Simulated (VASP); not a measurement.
VASP runs on ZrSe2 (1T layered) share one base input (PBE GGA, plane waves, VASP's PBE PAW potentials (set 64)) and change the settings named in each case.

### INCAR
```
SYSTEM  =  ZrSe2
PREC  =  Accurate; ENCUT  =  400; LREAL  =  F
LASPH  =  T
EDIFF  =  1E-6; NELM  =  100; ALGO  =  Normal
LMAXMIX  =  4
ISMEAR  =  0; SIGMA  =  0.05
GGA  =  PE
ISIF  =  2
LWAVE  =  F; LCHARG  =  F
```

### KPOINTS
```
K-points
0
G
7 7 4
0 0 0
```

POSCAR:
```
ZrSe2
1
    1.8850000000    -3.2649160000     0.0000000000
    1.8850000000     3.2649160000     0.0000000000
    0.0000000000     0.0000000000     6.1400000000
Zr Se
1 2
Direct
  0.0000000000   0.0000000000   0.0000000000
  0.3333330000   0.6666670000   0.2550000000
  0.6666670000   0.3333330000   0.7450000000
```

POTCAR, in this order: Zr_sv Se (PBE.64 set). Program: vasp_std.

```csv
change,E(σ→0) (eV/atom),−TS (eV)
base run,-6.5165,0.0000
NELECT = 23.5,-7.1846,-0.0022
NELECT = 23.9,-6.6637,-0.0012
NELECT = 23.98,___,-0.0004
NELECT = 24.02,-6.4844,-0.0008
NELECT = 24.1,___,-0.0010
NELECT = 24.5,-5.6624,-0.0008
```

Fill in the missing entries.

- NELECT = 24.1, E(σ→0) (eV/atom): -6.3542
- NELECT = 23.98, E(σ→0) (eV/atom): -6.5465

Charged cells carry a uniform compensating background. Their total energies depend on the arbitrary zero of the average potential, so the lower energy with fewer electrons doesn't mean that the charged cell is more stable. −TS comes from the Gaussian smearing and depends on the k-mesh.

Left out are runs that ran out of time, are held back, or changed the cell or the kind of run, fixed moments of cells without a moment, rows past the twelfth, gaps on odd meshes, pressures of charged cells and columns that move by less than the noise.

The compound is ZrSe2 in the 1T layered structure. The cell was not relaxed at this level.
